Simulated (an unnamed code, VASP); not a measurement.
**Se (linear Se chain) in two plane-wave programs**

Wanted: the spread between two codes on one cell, functional and k mesh. The cell is taken from a series of runs on this material, whose earlier steps may have relaxed, scaled, displaced or heated it; both programs get it as it stands.

Calculated with the unnamed code; plane waves, with VASP 6.6.1 beside it; PBE.

### Step 1. The structure

The cell holds 1 atom: 1 Se. Its edges and angles: a = 7.500 Å, b = 7.500 Å, c = 2.087 Å, α = 90.0°, β = 90.0°, γ = 90.0°. Vacuum lies along a and b. The structure's axis is c.

### Step 2. The unnamed code: single point, PBE, pair 1

The unnamed code runs on its default PAW (the set named soft_2) files.

A single point takes one fixed geometry, so differences don't come from the geometry; what else differs is listed under the comparison.

Contents of input.yaml:

```yaml
crystal:
  lattice:
    - [7.5, 0.0, 0.0]
    - [0.0, 7.5, 0.0]
    - [0.0, 0.0, 2.0872744064]
  atoms:
    - { symbol: Se, position: [0.5, 0.5, 0.0], spin: 0.3 }
magnetization:
  spin_polarized: true
kpoints:
  mp_grid: { grid: [1, 1, 39] }
scf:
  occupations: { method: fermi_dirac, width: 0.05 }
hamiltonian:
  xc: pbe
output:
  transmission:
    e_range: [-2, 2]
    de: 0.035
    kmesh: [1, 1]
    reduced_basis: true
    leads: [[0, 0]]
  stress: true
```

Launch:

```sh
dft run input.yaml --threads 4 --pin off --max-ram 8192MiB --backend cpu --events-out ev --progress --plain --runs-dir out
```

Numbers of over 12 decimals in the logs are rounded to 6 here.

Log:

```text
Engine: dft, aarch64-unknown-linux-gnu
Pseudopotentials: kind: paw
Pseudopotential: Se, paw, valence charge 16, recommended cutoff 420 eV (normal), Se.paw
Functional definition: PBE
  parameter kappa = 0.804
  parameter beta = 0.066725
  exchange = pbe_x(kappa = kappa, mu = beta*pi^2/3)
  correlation = pbe_c(beta = beta)
Crystal: 1 atoms, lattice volume = 117.409 Å³
Basis set: ecut = 420 eV, 2303 PW (Γ)
Bands: 13, of which v1, the nominal top of the filled ones, is band 8 counted from 1 (7 counted from 0)
Symmetry: 16 space group operations
Space group: P4/mmm (ITA 123), of the structure as read, at distance tolerance 4.9e-5 Å
Magnetic group: BNS 123.339 (UNI 999), of the structure as read, at distance tolerance 4.9e-5 Å
k-points: 20 of 39
Non-local potential: Se, projectors of the file, l = 0: 2, l = 1: 2, l = 2: 3, l = 3: 1
PAW form: soft (Blöchl's): semilocal exchange-correlation on the pseudo side does not see the compensation charge
PAW one-centre angular grid: Se, 590 points (default); XC on 64 Gauss nodes
Initial density: superposition of atomic densities (neutral atoms: chi_scale 0, normalization atom)
Starting moments: Σ|m| = 0.3 μB on 1 of 1 site
Initial wavefunctions: pseudopotential atomic-orbital guess
Functional: x = pbe(κ = 0.804, μ = 0.219515), c = pbe(β = 0.066725)
iter 1 solved again at ethr=3.43e-4 eV; its pass at ethr=3.10e-3 eV (dr2=5.49e-2 eV) is discarded
SCF iter   1: F=—  HF=-5467.762257 eV  |F-HF|=—  |Δ(HF+E_count)|=         —  Δρ=1.16e-2 (↑1.16e-2 ↓1.08e-2)  dr2=5.55e-2  dr2_m=1.28e-1  M=0.036 μB ∫|m|=0.038 μB  β_m=0.30  ethr=3.43e-4  ⟨swp⟩=1.0  Hψ=4090  notcnv=0
preconditioner: auto → LDOS  [metal: Δε(μ)=0.091 eV  Ē_g=11.327 eV  σ=0.050 eV  W_gap=0.41  n_scr=20 (ndim 8)  ℏωp=7.4 eV  f_vac=0.709  D(μ)=0.66/eV (n_scr^D=4)]
spin=Collinear: LDOS preconditioning applied to the charge; magnetization (m = ρ↑ − ρ↓) channel mixes plain (no charge-response kernel on spin).
SCF iter   2: F=—  HF=-5467.760749 eV  |F-HF|=—  |Δ(HF+E_count)|=   1.51e-3  Δρ=8.23e-3 (↑8.23e-3 ↓7.61e-3)  dr2=2.50e-2  dr2_m=6.38e-2  M=0.019 μB ∫|m|=0.021 μB  β_m=0.30  ethr=3.43e-4  ⟨swp⟩=2.0  Hψ=716  notcnv=0
preconditioner: auto → Resta (q_TF=auto, 1.957 Å⁻¹)  ε∞=1.4  [insulator: Δε(μ)=0.169 eV  Ē_g=11.332 eV  σ=0.050 eV  W_gap=0.67  n_scr=20 (ndim 8)  ℏωp=7.5 eV  f_vac=0.715  D(μ)=0.45/eV (n_scr^D=0)  ε∞_Penn≈1.4  vacuum switching on, ρ_ref=9.3e-3 e/Å³]
spin=Collinear: Resta preconditioning applied to the charge; magnetization (m = ρ↑ − ρ↓) channel mixes plain (no charge-response kernel on spin).
SCF iter   3: F=—  HF=-5467.760566 eV  |F-HF|=—  |Δ(HF+E_count)|=   1.84e-4  Δρ=5.53e-3 (↑5.53e-3 ↓5.35e-3)  dr2=5.18e-4  dr2_m=3.17e-2  M=0.006 μB ∫|m|=0.009 μB  β_m=0.30  ethr=1.57e-4  ⟨swp⟩=2.7  Hψ=933  notcnv=0
SCF iter   4: F=—  HF=-5467.762795 eV  |F-HF|=—  |Δ(HF+E_count)|=   2.23e-3  Δρ=3.85e-3 (↑3.78e-3 ↓3.85e-3)  dr2=6.65e-5  dr2_m=1.56e-2  M=0.005 μB ∫|m|=0.007 μB  β_m=0.30  ethr=3.24e-6  ⟨swp⟩=2.0  Hψ=1039  notcnv=0
SCF iter   5: F=—  HF=-5467.763981 eV  |F-HF|=—  |Δ(HF+E_count)|=   1.19e-3  Δρ=2.72e-3 (↑2.64e-3 ↓2.72e-3)  dr2=1.28e-5  dr2_m=7.72e-3  M=0.003 μB ∫|m|=0.005 μB  β_m=0.30  ethr=4.15e-7  ⟨swp⟩=2.4  Hψ=896  notcnv=0
SCF iter   6: F=—  HF=-5467.764544 eV  |F-HF|=—  |Δ(HF+E_count)|=   5.63e-4  Δρ=1.88e-3 (↑1.88e-3 ↓1.88e-3)  dr2=3.36e-7  dr2_m=3.81e-3  M=0.002 μB ∫|m|=0.004 μB  β_m=0.30  ethr=8.01e-8  ⟨swp⟩=2.0  Hψ=931  notcnv=0
SCF iter   7: F=—  HF=-5467.764821 eV  |F-HF|=—  |Δ(HF+E_count)|=   2.77e-4  Δρ=1.32e-3 (↑1.32e-3 ↓1.32e-3)  dr2=8.59e-8  dr2_m=1.88e-3  M=0.002 μB ∫|m|=0.003 μB  β_m=0.30  ethr=6.25e-10  ⟨swp⟩=8.4  Hψ=2971  notcnv=0
Mixer restart at iter 7: flushing history
spin-set hold released at iteration 7 (site moments contracting): the magnetisation degrees of freedom join the quasi-Newton model from the next iteration; the mixer history was flushed
SCF iter   8: F=—  HF=-5467.764961 eV  |F-HF|=—  |Δ(HF+E_count)|=   1.41e-4  Δρ=9.29e-4 (↑9.28e-4 ↓9.29e-4)  dr2=3.59e-8  dr2_m=9.28e-4  M=0.001 μB ∫|m|=0.002 μB  β_m=0.65  ethr=5.37e-10  ⟨swp⟩=6.9  Hψ=2488  notcnv=0
SCF iter   9: F=—  HF=-5467.765107 eV  |F-HF|=—  |Δ(HF+E_count)|=   1.46e-4  Δρ=1.62e-5 (↑1.60e-5 ↓1.62e-5)  dr2=2.82e-10  dr2_m=2.79e-7  M=0.000 μB ∫|m|=0.000 μB  β_m=0.82  ethr=2.24e-10  ⟨swp⟩=7.6  Hψ=2736  notcnv=0
SCF iter  10: F=—  HF=-5467.765107 eV  |F-HF|=—  |Δ(HF+E_count)|=   1.89e-7  Δρ=4.45e-6 (↑4.40e-6 ↓4.45e-6)  dr2=9.02e-11  dr2_m=2.10e-8  M=0.000 μB ∫|m|=0.000 μB  β_m=0.91  ethr=1.76e-12  ⟨swp⟩=4.9  Hψ=2104  notcnv=0
SCF iter  11: F=—  HF=-5467.765107 eV  |F-HF|=—  |Δ(HF+E_count)|=   2.09e-8  Δρ=4.46e-7 (↑4.46e-7 ↓2.70e-7)  dr2=1.86e-10  dr2_m=1.14e-10  M=0.000 μB ∫|m|=0.000 μB  β_m=0.81  ethr=1.00e-12  ⟨swp⟩=3.5  Hψ=1404  notcnv=0
SCF iter  12: F=—  HF=-5467.765107 eV  |F-HF|=—  |Δ(HF+E_count)|=  3.94e-10  Δρ=1.86e-7 (↑1.41e-7 ↓1.86e-7)  dr2=9.36e-12  dr2_m=2.79e-11  M=0.000 μB ∫|m|=0.000 μB  β_m=0.83  ethr=1.00e-12  ⟨swp⟩=3.0  Hψ=1284  notcnv=0
SCF iter  13: F=-5467.765107 eV  HF=-5467.765107 eV  |F-HF|=9.09e-13  |Δ(HF+E_count)|=  2.64e-11  Δρ=2.57e-8 (↑2.09e-8 ↓2.57e-8)  dr2=8.20e-14  dr2_m=5.67e-13  M=0.000 μB ∫|m|=0.000 μB  ethr=1.00e-12  ⟨swp⟩=2.2  Hψ=1022  notcnv=0
SCF 1 converged in 13 iterations: F = -5467.765107 eV  dr2 = 8.20e-14
  greatest PAW one-centre occupation: 1.000 electrons in one spin orbital (limit 2), on the Se atom at site 0 (counted from 0), in its partial waves of l = 2
WARN: the starting moments were not kept: the SCF closed with an absolute magnetisation of 5.1e-7 μB, where they sum to 0.3 μB in size (1 site). That is at most 0.1 of that sum. Measured as dr2_m measures the in/out step, that magnetisation stands 6.6e-14 eV from none, at or under the dr2_threshold of 1.0e-7 eV: it is no larger than a step whose dr2_m would equal this threshold. The system may hold no moment; this SC [...]
transmission: 6 of 36 steps passed
transmission: 9 of 36 steps passed
[...]
transmission: 36 of 36 steps passed
SCF converged after 13 iterations
Magnetization: 0.0000 μB (8.0000 up, 8.0000 down)
Absolute magnetization: 0.0000 μB (∫|ρ↑−ρ↓|, with the PAW one-centre terms)
Spin contamination: 0.0000 ħ² per cell (⟨S²⟩ above its minimum at these occupations)
Per-site moments (μB) at R_I (Å): [(2.0550151793309423e-7, 0.861001)]
Free energy (F): -5467.765107 eV
Harris-Foulkes:  -5467.765107 eV  (|F-HF|=9.09e-13)
Internal energy: -5467.763037 eV  (E = F + TS)
E sigma→0 (E₀):  -5467.764072 eV
Entropy (-TS):   -0.002070 eV (-2.070 meV/atom)
Fermi energy:    -1.748808 eV
--- Per-component energies (eV) ---
  E_band       = -557.268273
  E_kinetic    = 121.535352
  E_local      = -5231.763358  (includes V_loc(G=0)·N_el)
  E_nonlocal   = -594.677044
  E_hartree    = 2513.980807
  E_xc         = -105.133408
  E_vxc        = -99.262192  (∫ρ·V_xc dr)
  E_paw        = -1911.347234  (= ΣΔE_a)
  E_vpaw       = 218.937979  (= ΣTr[D̂ρ^β])
  E_aug_tail   = -0.000608  (compensation charges beyond the density's cutoff)
  E_ewald      = -260.357545
  E_smearing   = -0.002070  (= −TS)
  E_closure    = 0.000000  (closes the sum)
  Σ components = -5467.765107   (vs F -5467.765107, Δ=0.00e0)
--- Stress (GPa, compression-positive) ---
        0.074751       0.000000       0.000000
        0.000000       0.074751       0.000000
        0.000000       0.000000      17.133226
  P = ⅓ Tr σ = 5.7609 GPa (57.609 kbar)
--- Band table (eV; the first three rows and the last of 40) ---
  k-point 0 ↑: bands = [... 4 lower, -50.2241, -19.0505, -6.6871, -6.6871, 1.0663, 2.9076, 3.9585, 4.3818, ... 1 higher]
  k-point 1 ↑: bands = [... 4 lower, -50.2240, -19.0286, -6.6643, -6.6643, 1.0876, 2.9301, 3.9808, 4.4045, ... 1 higher]
  k-point 2 ↑: bands = [... 4 lower, -50.2236, -18.9632, -6.5958, -6.5958, 1.1513, 2.9977, 4.0479, 4.4724, ... 1 higher]
  k-point 19 ↓: bands = [... 4 lower, -50.2059, -11.0585, -10.0330, -0.2930, -0.2930, 5.2487, 5.2487, 9.2129, ... 1 higher]
--- Transmission ---
  basis      : 497 plane waves across, 3 finite elements along
  points     : 1, standing for a mesh of 1 x 1
  filling    : by the input's occupations and mesh, since the crystals that have channels conduct as metals do. If one of these is a semiconductor, that mesh has misplaced its level
  energies   : 115 from -2.000000 to 1.990000 eV about the Fermi level, 0.035000 eV apart; the leads are filled to 0.000000 eV, and channels, transmission and decay are at -0.005000 eV
  crystal 0  : Se1, at the sites [0, 0], period 2.0873 Å: whole cells are its period
    offset         : up to 0.0000 Å between an atom of the period and one for which it stands
    filled         : 15.9 meV over the level at which it is neutral
    channels       : 3.000000e0 up, 3.000000e0 down
    conductance    : 4.1323e14 S/m² at 300 K; may be off by some 0.0 % by where its bands' edges are placed, 0.0 % from the distance to neutral
```

Wall time 28 s (4 threads of Arm Neoverse V2, shared host).

The column dr2 measures how far the density is from self-consistency, as an energy; F and HF (Harris–Foulkes) agree once it is small.

### Step 3. VASP: single point, PBE, pair 1

The same cell, functional, mesh and smearing now go to VASP, with its own data sets.

Lines of VASP's logs that name or quote its potential files are left out.

Contents of INCAR:

```
SYSTEM = Se
PREC = Accurate
ENCUT = 500
EDIFF = 1E-06
NELM = 200
ISMEAR = -1
SIGMA = 0.05
LREAL = .FALSE.
ALGO = Normal
GGA = PE
NBANDS = 9
ISPIN = 2
MAGMOM = 0
LORBIT = 11
LWAVE = .FALSE.
LCHARG = .FALSE.
ISIF = 2
LASPH = .TRUE.
GGA_COMPAT = .FALSE.
```

Contents of POSCAR:

```
Se
1.0
    7.5000000000      0.0000000000      0.0000000000
    0.0000000000      7.5000000000      0.0000000000
    0.0000000000      0.0000000000      2.0872744064
Se
1
Direct
    0.5000000000      0.5000000000      0.0000000000
```

Contents of KPOINTS:

```
Automatic mesh
0
Gamma
1 1 39
0 0 0
```

The projector-augmented-wave data sets are Se (PBE family, release 64).

Launch:

```sh
mpirun -np 1 vasp_std
```

Log:

```text
[banner, memory and clock lines left out]
running    1 mpi-ranks, on    1 nodes
 distrk:  each k-point on    1 cores,    1 groups
 distr:  one band on    1 cores,    1 groups

 POSCAR found type information on POSCAR Se
 POSCAR found :  1 types and       1 ions
 LDA part: xc-table for (Slater+PW92), standard interpolation
 POSCAR, INCAR and KPOINTS ok, starting setup
 FFT: planning ... GRIDC
 FFT: planning ... GRID_SOFT
 FFT: planning ... GRID
 WAVECAR not read
 entering main loop
       N       E                     dE             d eps       ncg     rms          rms(c)
DAV:   1     0.364996221390E+02    0.36500E+02   -0.21133E+03   720   0.445E+02
DAV:   2     0.740648373103E+00   -0.35759E+02   -0.27612E+02   917   0.699E+01
DAV:   3    -0.218591721560E+01   -0.29266E+01   -0.29127E+01   919   0.291E+01
DAV:   4    -0.220955274588E+01   -0.23636E-01   -0.23632E-01   933   0.300E+00
DAV:   5    -0.220972218256E+01   -0.16944E-03   -0.16944E-03   982   0.223E-01    0.680E+00
DAV:   6    -0.219116607289E+01    0.18556E-01   -0.13850E-02   863   0.516E-01    0.404E+00
DAV:   7    -0.218185158645E+01    0.93145E-02   -0.22594E-02   861   0.651E-01    0.132E-01
DAV:   8    -0.218165335029E+01    0.19824E-03   -0.38862E-04   750   0.115E-01    0.384E-02
DAV:   9    -0.218175268449E+01   -0.99334E-04   -0.32265E-05   725   0.401E-02    0.272E-02
DAV:  10    -0.218192407374E+01   -0.17139E-03   -0.31432E-05   755   0.284E-02    0.156E-02
DAV:  11    -0.218212010368E+01   -0.19603E-03   -0.68559E-05   730   0.365E-02    0.878E-03
DAV:  12    -0.218219353935E+01   -0.73436E-04   -0.30103E-06   804   0.117E-02    0.810E-03
DAV:  13    -0.218222364626E+01   -0.30107E-04   -0.10399E-06   770   0.530E-03    0.134E-03
DAV:  14    -0.218223401382E+01   -0.10368E-04   -0.33308E-07   787   0.280E-03    0.284E-03
DAV:  15    -0.218223941981E+01   -0.54060E-05   -0.30847E-07   744   0.276E-03    0.731E-04
DAV:  16    -0.218223958384E+01   -0.16403E-06   -0.62326E-09   840   0.467E-04
   1 F= -.21822396E+01 E0= -.21813190E+01  d E =-.184119E-02  mag=    -0.0000
```

OUTCAR, selected parts (step 3):

```text
ion  position               nearest neighbor table
   1  0.500  0.500  0.000-

  LATTYP: Found a simple tetragonal cell.
 ALAT       =     7.5000000000
 C/A-ratio  =     0.2783032542

 Subroutine GETGRP returns: Found 16 space group operations
 (whereof 16 operations were pure point group operations)

The static configuration has the point symmetry D_4h.

 Found     20 irreducible k-points:

   k-points           NKPTS =     20   k-points in BZ     NKDIM =     20   number of bands    NBANDS=      9

   dimension x,y,z NGX =    56 NGY =   56 NGZ =   16
   dimension x,y,z NGXF=   112 NGYF=  112 NGZF=   32

   ENCUT  =  500.0 eV  36.75 Ry    6.06 a.u.  13.67 13.67  3.81*2*pi/ulx,y,z

   NELECT =       6.0000    total number of electrons

 k-points in reciprocal lattice and weights: Automatic mesh
   0.00000000  0.00000000  0.00000000       0.026
   0.00000000  0.00000000  0.02564103       0.051
   0.00000000  0.00000000  0.05128205       0.051
   0.00000000  0.00000000  0.07692308       0.051
   0.00000000  0.00000000  0.10256410       0.051
   0.00000000  0.00000000  0.12820513       0.051
   0.00000000  0.00000000  0.15384615       0.051
   0.00000000  0.00000000  0.17948718       0.051
   0.00000000  0.00000000  0.20512821       0.051
[...]
0.00000000  0.00000000  0.46153846       0.051
   0.00000000  0.00000000  0.48717949       0.051

 average (electrostatic) potential at core
       1 -62.1007

 E-fermi :  -2.7124

 spin component 1
 k-point     1 :       0.0000    0.0000    0.0000
  band No.  band energies     occupation
      1     -20.0180      1.00000
      2      -7.6645      1.00000
      3      -7.6645      1.00000
      4       0.0923      0.00000
      5       1.9296      0.00000
      6       2.9736      0.00000
      7       3.4081      0.00000
      8       3.4081      0.00000
    ...

 k-point     2 :       0.0000    0.0000    0.0256
  band No.  band energies     occupation
      1     -19.9960      1.00000
      2      -7.6416      1.00000
      3      -7.6416      1.00000
      4       0.1136      0.00000
      5       1.9521      0.00000
      6       2.9959      0.00000
      7       3.4307      0.00000
      8       3.4307      0.00000
    ...

 k-point     3 :       0.0000    0.0000    0.0513
  band No.  band energies     occupation
      1     -19.9301      1.00000
      2      -7.5731      1.00000
      3      -7.5731      1.00000
      4       0.1772      0.00000
      5       2.0197      0.00000
      6       3.0629      0.00000
      7       3.4986      0.00000
      8       3.4986      0.00000
    ...

 k-point     4 :       0.0000    0.0000    0.0769
  band No.  band energies     occupation
      1     -19.8202      1.00000
      2      -7.4591      1.00000
      3      -7.4591      1.00000
      4       0.2823      0.00000
      5       2.1323      0.00000
      6       3.1745      0.00000
      7       3.6117      0.00000
      8       3.6117      0.00000
    ...

 k-point     5 :       0.0000    0.0000    0.1026
  band No.  band energies     occupation
      1     -19.6662      1.00000
      2      -7.2998      1.00000
      3      -7.2998      1.00000
      4       0.4270      0.00000
      5       2.2899      0.00000
      6       3.3307      0.00000
      7       3.7699      0.00000
      8       3.7699      0.00000
    ...

 k-point     6 :       0.0000    0.0000    0.1282
  band No.  band energies     occupation
      1     -19.4680      1.00000
      2      -7.0959      1.00000
      3      -7.0959      1.00000
      4       0.6063      0.00000
      5       2.4925      0.00000
      6       3.5315      0.00000
      7       3.9730      0.00000
      8       3.9730      0.00000
    ...

  Total        0.0535126      0.0535126     12.7407539      0.0000000      0.0000000      0.0000000
  in kB        0.7302382      0.7302382    173.8615845      0.0000000      0.0000000      0.0000000
  external PRESSURE =      58.4406870 kB  Pullay stress =       0.0000000 kB

  energy-cutoff  :      500.00
  volume of cell :      117.41
      direct lattice vectors                 reciprocal lattice vectors
     7.500000000  0.000000000  0.000000000     0.133333333  0.000000000  0.000000000
     0.000000000  7.500000000  0.000000000     0.000000000  0.133333333  0.000000000
     0.000000000  0.000000000  2.087274406     0.000000000  0.000000000  0.479093691

 POSITION                                       TOTAL-FORCE (eV/Angst)
 -----------------------------------------------------------------------------------
      3.75000      3.75000      0.00000         0.000000      0.000000      0.000000
 -----------------------------------------------------------------------------------
    total drift:                               -0.000000     -0.000000      0.000000

  FREE ENERGIE OF THE ION-ELECTRON SYSTEM (eV)
  ---------------------------------------------------
  free  energy   TOTEN  =        -2.1822395838 eV

  energy  without entropy=       -2.1803983973  energy(sigma->0) =       -2.18131899

 total charge
# of ion       s       p       d       tot
------------------------------------------
    1        1.514   2.355   0.138   4.007

 magnetization (x)
# of ion       s       p       d       tot
------------------------------------------
    1       -0.000   0.000  -0.000  -0.000

[... 3 further parts left out ...]
```

### Step 4. Differences

Known differences besides the potentials themselves: the data sets hold 16 valence electrons in the unnamed code (on its default PAW (the set named soft_2) files) and 6 in VASP; the cutoff is 420 eV in the unnamed code and 500 eV in VASP. Total energies have different zeros and are not compared.

Both answers:

| quantity | unnamed code | VASP | difference |
| --- | --- | --- | --- |
| pressure (GPa) | 5.76 | 5.84 | -0.08 |

### Step 5. VASP: single point, PBE, pair 2

A single point takes one fixed geometry, so differences don't come from the geometry; what else differs is listed under the comparison. The cell compared in this pair holds 122.75 Å³, against 117.41 Å³ for the pair before.

INCAR is that of step 3.

Changes to POSCAR since step 3:

```diff
@@ -4,3 +4,3 @@
     0.0000000000      7.5000000000      0.0000000000
-    0.0000000000      0.0000000000      2.0872744064
+    0.0000000000      0.0000000000      2.1821505158
 Se
```

Contents of KPOINTS:

```
Automatic mesh
0
Gamma
1 1 37
0 0 0
```

Launch:

```sh
mpirun -np 1 vasp_std
```

Log:

```text
[... set-up lines as in an earlier step ...]
 entering main loop
       N       E                     dE             d eps       ncg     rms          rms(c)
DAV:   1     0.358308457241E+02    0.35831E+02   -0.20974E+03   684   0.439E+02
DAV:   2     0.449624438333E+00   -0.35381E+02   -0.27432E+02   856   0.682E+01
DAV:   3    -0.261267451972E+01   -0.30623E+01   -0.29665E+01   826   0.293E+01
DAV:   4    -0.264786377656E+01   -0.35189E-01   -0.35134E-01   845   0.350E+00
[...]
DAV:  14    -0.263777471385E+01   -0.56189E-05   -0.18548E-07   743   0.223E-03    0.160E-03
DAV:  15    -0.263777851561E+01   -0.38018E-05   -0.21800E-07   688   0.235E-03    0.277E-04
DAV:  16    -0.263777862272E+01   -0.10712E-06   -0.40512E-09   782   0.433E-04
   1 F= -.26377786E+01 E0= -.26369111E+01  d E =-.173511E-02  mag=    -0.0000
```

Hardware: 1 MPI rank of AMD EPYC 9R45 (Zen 5), shared host.

OUTCAR, selected parts (step 5):

```text
  Total        0.0589184      0.0589184      7.1127599     -0.0000000     -0.0000000      0.0000000
  in kB        0.7690491      0.7690491     92.8413619     -0.0000000     -0.0000000      0.0000000
  external PRESSURE =      31.4598200 kB  Pullay stress =       0.0000000 kB

  FREE ENERGIE OF THE ION-ELECTRON SYSTEM (eV)
  ---------------------------------------------------
  free  energy   TOTEN  =        -2.6377786227 eV

  energy  without entropy=       -2.6360435133  energy(sigma->0) =       -2.63691107

 magnetization (x)
# of ion       s       p       d       tot
------------------------------------------
    1       -0.000   0.000   0.000   0.000

[... 1 part as in an earlier step ...]

[... 3 further parts left out ...]
[key lines of the parts left out:]
E-fermi :  -3.1356
```

(Continued in part 2 of 2.)

[Lines on the potential files, build, host, timing and source positions are cut from VASP's logs without a mark.]

[Logs are printed without paths, hosts, clocks, repeated set-up lines and the standing remarks that a program may print on its own settings, such as how far it seeks lower states.]

[Hosts, paths, dates, database ids (printed as entryN), source tags and the programs' standing remarks are cut or masked in the printed files.]

[VASP runs that did not converge can be left out without a line of their own.]
